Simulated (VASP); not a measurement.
IrS in VASP: the effect of exact exchange

Crystal: IrS.

```
Ir S
1.0
     3.48970    0.00000    0.00000
    -1.74485    3.02217    0.00000
     0.00000    0.00000    4.34569
Ir S
1 1
Direct
  0.00000 0.00000 0.50000
  0.66667 0.33333 0.00000
```

The cell was built by a generator and needn't be a form met in nature.

Alike in all runs:

| Item | Value |
| --- | --- |
| Program | VASP 6.6.1 |
| Task | single point |
| Functional | PBE0(alpha) |
| Potentials or basis | VASP PAW PBE potentials, release 64 (Ir, S) |
| Cutoff | 520 eV |
| k mesh | 5 × 5 × 3 |
| Occupations | fermi-dirac, width 0.05 eV |
| Spin | no spin polarisation |

| exact exchange | pressure (GPa) |
| --- | --- |
| 0.05 | -28.6 |
| 0.1 | -29.9 |
| 0.15 | -30.9 |
| 0.2 | ? |
| 0.25 | -32.9 |
| 0.3 | -33.8 |
| 0.4 | -35.6 |
| 0.5 | -37.2 |

What does the run with exact exchange 0.2 give?

Pressure -31.9 GPa.

Worked out: A parabola through the other rows of the pressure, of slope -20.2 GPa per unit of exact exchange there, gives -31.9 GPa, against the run's -31.9.

Caveats: all runs use coarse meshes; the pressure on the cell as given is tens of GPa; the PAW data sets were made with another functional, which shifts forces and pressure a little.

Time and hardware: 8 timed runs behind this (PBE0(alpha) single point; inputs of 2 atoms) took 76 s to 3.4 min of wall time each (median 1.7 min), on one MPI rank of Intel Xeon 6975P-C (Granite Rapids). Launch command: `mpirun -np 1 vasp_std > vasp.out`. The hosts were shared, so the times are rough.
